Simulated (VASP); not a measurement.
**A VASP study of PbO (Litharge) (LDA): structure first, properties next**

Aim: relax PbO (Litharge), then compute properties on the relaxed cell. The steps: first try, full relaxation (LDA), second relaxation, density, ELF and potential (LDA), bands along the symmetry lines (LDA), total and projected DOS (LDA), optical spectrum (LDA), bands along the symmetry lines (LDA + SOC), band structure (HSE06), band structure (TB-mBJ) and relaxing the atoms (LDA), changed input. The start is a cell from a database of measured crystal structures.

Main program and level: VASP 6.6.1; LDA; plane waves and PAW (Pb_d, O), in the first sound run; inputs show where later runs differ.

## Step 1: Set-up

Symmetry: P4/nmm, No. 129, tetragonal system. The conventional cell has a = 3.978 Å, b = 3.978 Å, c = 5.026 Å, α = 90.00°, β = 90.00°, γ = 90.00°. Nearest to Pb lie 4 O at 2.31 Å. O has 4 Pb at 2.31 Å nearest. Farther neighbours and most contacts between anions are not listed.

Coordinates:

```cif
data_structure
_symmetry_space_group_name_H-M 'P 1'
_symmetry_Int_Tables_number 1
_cell_length_a 3.9777
_cell_length_b 3.9777
_cell_length_c 5.0259
_cell_angle_alpha 90.000
_cell_angle_beta 90.000
_cell_angle_gamma 90.000
_cell_volume 79.52
loop_
_atom_site_label
_atom_site_type_symbol
_atom_site_fract_x
_atom_site_fract_y
_atom_site_fract_z
_atom_site_occupancy
Pb1 Pb 0.00000 0.50000 0.76550 1
Pb2 Pb 0.50000 0.00000 0.23450 1
O3 O 0.50000 0.50000 0.00000 1
O4 O 0.00000 0.00000 0.00000 1
```

## Step 2: First try

This run is made with a changed input; what comes of it follows.

Input file INCAR:

```
SYSTEM = PbO
PREC = Accurate
ENCUT = 520
EDIFF = 1E-06
NELM = 66
ISMEAR = 0
SIGMA = 0.05
LREAL = .FALSE.
ALGO = Normal
GGA = CA
NBANDS = 26
LORBIT = 11
LWAVE = .FALSE.
LCHARG = .FALSE.
KPAR = 4
IBRION = 2
NSW = 30
ISIF = 3
EDIFFG = -0.01
ISPIN = 2
MAGMOM = 1.0 1.0 1.0
```

Input file POSCAR:

```
PbO
1.0
    3.9776877762      0.0000000000      0.0000000000
    0.0000000000      3.9776877762      0.0000000000
    0.0000000000      0.0000000000      5.0259000000
Pb O
2 2
Direct
    0.0000000000      0.5000000000      0.7655000000
    0.5000000000      0.0000000000      0.2345000000
    0.5000000000      0.5000000000      0.0000000000
    0.0000000000      0.0000000000      0.0000000000
```

Input file KPOINTS:

```
Automatic mesh
0
Gamma
5 5 4
0 0 0
```

PAW data sets: Pb_d and O (LDA family, release 64).

On the command line:

```
> mpirun -np 4 vasp_std
```

The program printed:

```text
running    4 mpi-ranks, on    1 nodes
[...]
-----------------------------------------------------------------------------
|                                                                             |
|     EEEEEEE  RRRRRR   RRRRRR   OOOOOOO  RRRRRR      ###     ###     ###     |
|     E        R     R  R     R  O     O  R     R     ###     ###     ###     |
|     E        R     R  R     R  O     O  R     R     ###     ###     ###     |
|     EEEEE    RRRRRR   RRRRRR   O     O  RRRRRR       #       #       #      |
|     E        R   R    R   R    O     O  R   R                               |
|     E        R    R   R    R   O     O  R    R      ###     ###     ###     |
|     EEEEEEE  R     R  R     R  OOOOOOO  R     R     ###     ###     ###     |
|                                                                             |
|     ERROR: You have set 3 value(s) for MAGMOM; however for                  |
|     spin-polarized calculations (ISPIN=2), MAGMOM has to be a list of       |
|     NIONS values. NIONS=4 in your calculation.                              |
|                                                                             |
|       ---->  I REFUSE TO CONTINUE WITH THIS SICK JOB ... BYE!!! <----       |
|                                                                             |
 -----------------------------------------------------------------------------

1
1
1
1
```

Run time: 3.8 s. Hardware: 4 MPI ranks of Intel Xeon Platinum 8488C (Sapphire Rapids), shared host.

The logs omit lines about the potential files and the build; timing stands in the text.

The input was rejected at the start.

VASP's message: “ERROR: You have set 3 value(s) for MAGMOM; however for spin-polarized calculations (ISPIN=2), MAGMOM has to be a list of”. No number of this run is used.

The fault in the input: wrong count of starting moments (ISPIN = 2 and MAGMOM = "1.0 1.0 1.0"). MAGMOM needs one number an atom.

## Step 3: Full relaxation (LDA)

This step: LDA; plane waves and PAW (Pb_d, O) (VASP 6.6.1).

Properties are meant for the cell that this level of theory prefers, so cell and atoms are relaxed first (ISIF = 3) until forces and stress are small; EDIFFG sets the threshold.

INCAR: that of step 2 with these lines changed.

```diff
@@ -4,3 +4,3 @@
 EDIFF = 1E-06
-NELM = 66
+NELM = 100
 ISMEAR = 0
@@ -16,6 +16,4 @@
 IBRION = 2
-NSW = 30
+NSW = 60
 ISIF = 3
 EDIFFG = -0.01
-ISPIN = 2
-MAGMOM = 1.0 1.0 1.0
```

POSCAR is that of step 2.

KPOINTS is that of step 2.

On the command line:

```
> mpirun -np 4 vasp_std
```

The program printed:

```text
[banner, memory and clock lines left out]
running    4 mpi-ranks, on    1 nodes
 distrk:  each k-point on    1 cores,    4 groups
 distr:  one band on    1 cores,    1 groups

 POSCAR found type information on POSCAR PbO
 POSCAR found :  2 types and       4 ions
 LDA part: xc-table for (Slater(with rela. corr.)+CA(PZ))
 , standard interpolation
 POSCAR, INCAR and KPOINTS ok, starting setup
 FFT: planning ... GRIDC
 FFT: planning ... GRID_SOFT
 FFT: planning ... GRID
 WAVECAR not read
 entering main loop
       N       E                     dE             d eps       ncg     rms          rms(c)
DAV:   1     0.463424347619E+03    0.46342E+03   -0.20047E+04   936   0.183E+03
DAV:   2     0.340285749019E+02   -0.42940E+03   -0.41722E+03   972   0.469E+02
DAV:   3    -0.261036985712E+02   -0.60132E+02   -0.57790E+02  1196   0.190E+02
DAV:   4    -0.287572055652E+02   -0.26535E+01   -0.26397E+01  1132   0.408E+01
DAV:   5    -0.288240540726E+02   -0.66849E-01   -0.66797E-01  1110   0.701E+00    0.119E+01
DAV:   6    -0.246796330878E+02    0.41444E+01   -0.25837E+01  1406   0.424E+01    0.537E+00
DAV:   7    -0.244592485410E+02    0.22038E+00   -0.29888E+00  1192   0.129E+01    0.243E+00
DAV:   8    -0.244102910188E+02    0.48958E-01   -0.67325E-01  1042   0.544E+00    0.969E-01
DAV:   9    -0.243914129803E+02    0.18878E-01   -0.89074E-02  1486   0.256E+00    0.244E-01
DAV:  10    -0.243924028630E+02   -0.98988E-03   -0.13712E-02  1124   0.805E-01    0.917E-02
DAV:  11    -0.243921404097E+02    0.26245E-03   -0.24996E-03  1606   0.418E-01    0.658E-02
DAV:  12    -0.243920913426E+02    0.49067E-04   -0.24446E-04  1406   0.156E-01    0.367E-02
DAV:  13    -0.243920766268E+02    0.14716E-04   -0.89013E-05  1308   0.723E-02    0.534E-03
DAV:  14    -0.243920764804E+02    0.14648E-06   -0.39148E-06   976   0.269E-02
   1 F= -.24392076E+02 E0= -.24392076E+02  d E =-.243921E+02
 curvature:   0.00 expect dE= 0.000E+00 dE for cont linesearch  0.000E+00
 trial: gam= 0.00000 g(F)=  0.569E-03 g(S)=  0.249E-01 ort = 0.000E+00 (trialstep = 0.100E+01)
 search vector abs. value=  0.255E-01
 bond charge predicted
       N       E                     dE             d eps       ncg     rms          rms(c)
DAV:   1    -0.247730647948E+02   -0.38099E+00   -0.11255E+01  1172   0.515E+01    0.379E+00
DAV:   2    -0.244441640391E+02    0.32890E+00   -0.13799E+00  1296   0.128E+01    0.112E+00
DAV:   3    -0.243997282641E+02    0.44436E-01   -0.14846E-01  1238   0.697E+00    0.464E-01
DAV:   4    -0.243946528086E+02    0.50755E-02   -0.41861E-02  1388   0.284E+00    0.124E-01
DAV:   5    -0.243947450665E+02   -0.92258E-04   -0.37352E-03  1406   0.654E-01    0.580E-02
DAV:   6    -0.243947141194E+02    0.30947E-04   -0.55401E-04  1488   0.338E-01    0.177E-02
DAV:   7    -0.243947226234E+02   -0.85039E-05   -0.67496E-05  1298   0.642E-02    0.519E-03
DAV:   8    -0.243947225131E+02    0.11025E-06   -0.25600E-06   814   0.215E-02
   2 F= -.24394723E+02 E0= -.24394723E+02  d E =-.264603E-02
[... from here on, the cycles between the ionic steps are left out ...]
   3 F= -.24399312E+02 E0= -.24399312E+02  d E =-.723601E-02
   4 F= -.24401789E+02 E0= -.24401789E+02  d E =-.247608E-02
   5 F= -.24402911E+02 E0= -.24402911E+02  d E =-.359868E-02
   6 F= -.24402978E+02 E0= -.24402978E+02  d E =-.366521E-02
   7 F= -.24403663E+02 E0= -.24403663E+02  d E =-.684935E-03
   8 F= -.24405221E+02 E0= -.24405221E+02  d E =-.224302E-02
   9 F= -.24405882E+02 E0= -.24405882E+02  d E =-.290462E-02
  10 F= -.24406063E+02 E0= -.24406063E+02  d E =-.308571E-02
  11 F= -.24406233E+02 E0= -.24406233E+02  d E =-.170019E-03
 trial-energy change:   -0.000170  1 .order   -0.000185   -0.000798    0.000427
 step:   0.5158(harm=  0.5299)  dis= 0.00287  next Energy=   -24.406312 (dE=-0.249E-03)
 bond charge predicted
       N       E                     dE             d eps       ncg     rms          rms(c)
DAV:   1    -0.244064311480E+02   -0.19726E-03   -0.60471E-02  1178   0.190E+00    0.107E-01
DAV:   2    -0.244064140427E+02    0.17105E-04   -0.23994E-03  1266   0.449E-01    0.589E-02
DAV:   3    -0.244063164827E+02    0.97560E-04   -0.21491E-04  1390   0.250E-01    0.155E-02
DAV:   4    -0.244063136378E+02    0.28450E-05   -0.45272E-05  1248   0.633E-02    0.581E-03
DAV:   5    -0.244063132097E+02    0.42809E-06   -0.47937E-06  1018   0.315E-02
  12 F= -.24406313E+02 E0= -.24406313E+02  d E =-.249795E-03
 curvature:  -0.71 expect dE=-0.318E-05 dE for cont linesearch -0.183E-06
 trial: gam= 0.03185 g(F)=  0.319E-05 g(S)=  0.129E-05 ort =-0.261E-04 (trialstep = 0.754E+00)
 search vector abs. value=  0.549E-05
 reached required accuracy - stopping structural energy minimisation
```

The job ended after 1.7 min (4 MPI ranks; peak memory 0.73 GiB; 6.8 min of CPU time).

OUTCAR, selected parts (step 3):

```text
ion  position               nearest neighbor table
   1  0.000  0.500  0.766-   3 2.31   4 2.31   4 2.31   3 2.31   2 3.67   2 3.67   2 3.67   2 3.67
                             2 3.88   2 3.88   2 3.88   2 3.88
   2  0.500  0.000  0.234-   3 2.31   4 2.31   3 2.31   4 2.31   1 3.67   1 3.67   1 3.67   1 3.67
                             1 3.88   1 3.88   1 3.88   1 3.88
   3  0.500  0.500  0.000-   1 2.31   2 2.31   2 2.31   1 2.31
   4  0.000  0.000  0.000-   1 2.31   2 2.31   1 2.31   2 2.31

  LATTYP: Found a simple tetragonal cell.
 ALAT       =     3.9776877762
 C/A-ratio  =     1.2635230020

 Subroutine GETGRP returns: Found 16 space group operations
 (whereof  8 operations were pure point group operations)

The static configuration has the point symmetry D_2d.
 The point group associated with its full space group is D_4h.

 Found     18 irreducible k-points:

   k-points           NKPTS =     18   k-points in BZ     NKDIM =     18   number of bands    NBANDS=     26

   dimension x,y,z NGX =    30 NGY =   30 NGZ =   40
   dimension x,y,z NGXF=    60 NGYF=   60 NGZF=   80

   ENCUT  =  520.0 eV  38.22 Ry    6.18 a.u.   7.40  7.40  9.34*2*pi/ulx,y,z

   NELECT =      40.0000    total number of electrons

 k-points in reciprocal lattice and weights: Automatic mesh
   0.00000000  0.00000000  0.00000000       0.010
   0.20000000  0.00000000  0.00000000       0.040
   0.40000000  0.00000000  0.00000000       0.040
   0.20000000  0.20000000  0.00000000       0.040
   0.40000000  0.20000000  0.00000000       0.080
   0.40000000  0.40000000  0.00000000       0.040
   0.00000000  0.00000000  0.25000000       0.020
   0.20000000  0.00000000  0.25000000       0.080
   0.40000000  0.00000000  0.25000000       0.080
[...]
0.40000000  0.20000000  0.50000000       0.080
   0.40000000  0.40000000  0.50000000       0.040

 average (electrostatic) potential at core
       1 -90.9363       2 -90.9363       3 -70.1483       4 -70.1483

 E-fermi :   5.6091

 k-point     1 :       0.0000    0.0000    0.0000
  band No.  band energies     occupation
    ...
     16       0.8124      2.00000
     17       3.5108      2.00000
     18       3.5427      2.00000
     19       3.5427      2.00000
     20       5.3148      2.00000
     21       7.8245      0.00000
     22      10.8727      0.00000
     23      10.8727      0.00000
     24      10.9612      0.00000
     25      12.0333      0.00000
    ...

 k-point     2 :       0.2000    0.0000    0.0000
  band No.  band energies     occupation
    ...
     16       1.0626      2.00000
     17       2.8242      2.00000
     18       3.2672      2.00000
     19       3.3808      2.00000
     20       5.2674      2.00000
     21       8.7312      0.00000
     22       9.1145      0.00000
     23      11.0882      0.00000
     24      11.1140      0.00000
     25      11.6286      0.00000
    ...

 k-point     3 :       0.4000    0.0000    0.0000
  band No.  band energies     occupation
    ...
     16       1.7247      2.00000
     17       2.3183      2.00000
     18       2.5639      2.00000
     19       3.1144      2.00000
     20       4.2222      2.00000
     21       8.6058      0.00000
     22       9.0145      0.00000
     23      11.5454      0.00000
     24      11.6697      0.00000
     25      12.2383      0.00000
    ...

  Total        0.0032847      0.0032847     -0.0092381      0.0000000      0.0000000      0.0000000
  in kB        0.0693370      0.0693370     -0.1950090      0.0000000      0.0000000      0.0000000
  external PRESSURE =      -0.0187783 kB  Pullay stress =       0.0000000 kB

  energy-cutoff  :      520.00
  volume of cell :       75.90
      direct lattice vectors                 reciprocal lattice vectors
     3.945640819  0.000000000  0.000000000     0.253444256  0.000000000  0.000000000
     0.000000000  3.945640819  0.000000000     0.000000000  0.253444256  0.000000000
     0.000000000  0.000000000  4.875298708     0.000000000 -0.000000000  0.205115637

 POSITION                                       TOTAL-FORCE (eV/Angst)
 -----------------------------------------------------------------------------------
      0.00000      1.97282      3.69362        -0.000000      0.000000      0.005751
      1.97282      0.00000      1.18168         0.000000      0.000000     -0.005751
      1.97282      1.97282      0.00000         0.000000      0.000000      0.000000
      0.00000      0.00000      0.00000        -0.000000     -0.000000      0.000000
 -----------------------------------------------------------------------------------
    total drift:                                0.000000      0.000000     -0.000000

  FREE ENERGIE OF THE ION-ELECTRON SYSTEM (eV)
  ---------------------------------------------------
  free  energy   TOTEN  =       -24.4063132097 eV

  energy  without entropy=      -24.4063132097  energy(sigma->0) =      -24.40631321

 reached required accuracy - stopping structural energy minimisation

 total charge
# of ion       s       p       d       tot
------------------------------------------
    1        1.370   0.655   9.882  11.907
    2        1.370   0.655   9.882  11.907
    3        1.567   3.384   0.000   4.951
    4        1.567   3.384   0.000   4.951
--------------------------------------------------
tot          5.873   8.078  19.764  33.716

[... 3 further parts left out ...]
```

CONTCAR:

```
PbO
   1.00000000000000
     3.9456408186755048    0.0000000000000000    0.0000000000000000
     0.0000000000000000    3.9456408186755048    0.0000000000000000
     0.0000000000000000    0.0000000000000000    4.8752987077466550
  Pb              O
     2     2
Direct
     0.0000000000000000    0.5000000000000000    0.7576183927122455
     0.5000000000000000    0.0000000000000000    0.2423816072877544
     0.5000000000000000    0.5000000000000000    0.0000000000000000
     0.0000000000000000    0.0000000000000000    0.0000000000000000
```

The gap is read on the k-mesh alone, so it is an upper bound where the band edges lie off the mesh. The run keeps the 16 symmetry operations of its start, so it cannot find a distortion of lower symmetry.

Step by step:

```tsv
step	energy less that of the first step (eV)	largest force (eV/Å)	pressure (GPa)	volume (Å³)
1	0.0000	0.0768	-1.65	79.52
2	-0.0026	0.3971	1.27	77.19
3	-0.0072	0.1817	-0.07	78.21
4	-0.0097	0.1110	-0.06	77.84
5	-0.0108	0.0378	-0.06	77.47
6	-0.0109	0.0140	-0.06	77.35
7	-0.0116	0.0185	-0.02	77.16
8	-0.0131	0.0297	0.11	76.60
9	-0.0138	0.0532	0.39	75.46
10	-0.0140	0.0479	0.29	75.82
11	-0.0142	0.0373	-0.15	75.94
12	-0.0142	0.0058	0.00	75.90
```

```tsv
conventional cell, symmetrised	before	after	change
a (Å)	3.978	3.946	-0.8 %
b (Å)	3.978	3.946	-0.8 %
c (Å)	5.026	4.875	-3.0 %
volume (Å³/atom)	19.88	18.97	-4.6 %
```

The atoms that moved most (Å, as changes of fractional coordinates times the final cell):

```tsv
atom	dx	dy	dz	length
Pb2	0.000	0.000	0.038	0.038
Pb1	0.000	0.000	-0.038	0.038
```

Final coordinates:

```xyz
4
Lattice="3.9456 0.0000 0.0000 0.0000 3.9456 0.0000 0.0000 0.0000 4.8753" Properties=species:S:1:pos:R:3 pbc="T T T"
Pb    0.0000    1.9728    3.6936
Pb    1.9728    0.0000    1.1817
O     1.9728    1.9728    0.0000
O     0.0000    0.0000    0.0000
```

A gap read on the k-mesh alone can miss the band edges.

This step gave:

* electrons: 40
* bands: 26
* irreducible k-points: 18
* symmetry operations: 16
* free energy (TOTEN): -24.41 eV
* Fermi energy: 5.609 eV
* pressure: -0.001878 GPa
* metallic: no
* valence top at k: 0, 0, 0
* conduction bottom at k: 0.4, 0.4, 0
* least direct gap at k: 0, 0, 0.25
* SCF cycles over all ionic steps: 91
* gap on the k-mesh: 1.507 eV
* least direct gap on the k-mesh: 2.351 eV

It ends with a largest force of 0.006 eV/Å and a pressure of 0.00 GPa. The volume lies -4.6 % from that of the database's start, which holds the thermal and zero-point expansion of its experiment. LDA is known to overbind.

(Part 1 of 5 ends here.)

[Lines on the potential files, build, host, timing and source positions are cut from VASP's logs without a mark.]

[Logs are printed without paths, hosts, clocks, repeated set-up lines and the standing remarks that a program may print on its own settings, such as how far it seeks lower states.]

[Hosts, paths, dates, database ids (printed as entryN), source tags and the programs' standing remarks are cut or masked in the printed files.]

[A measured line is paired with the nearest computed mode of its activity, which favours agreement.]

[In band tables of VASP the shares of atoms and orbitals are scaled to a sum of 1 inside the atoms' spheres.]
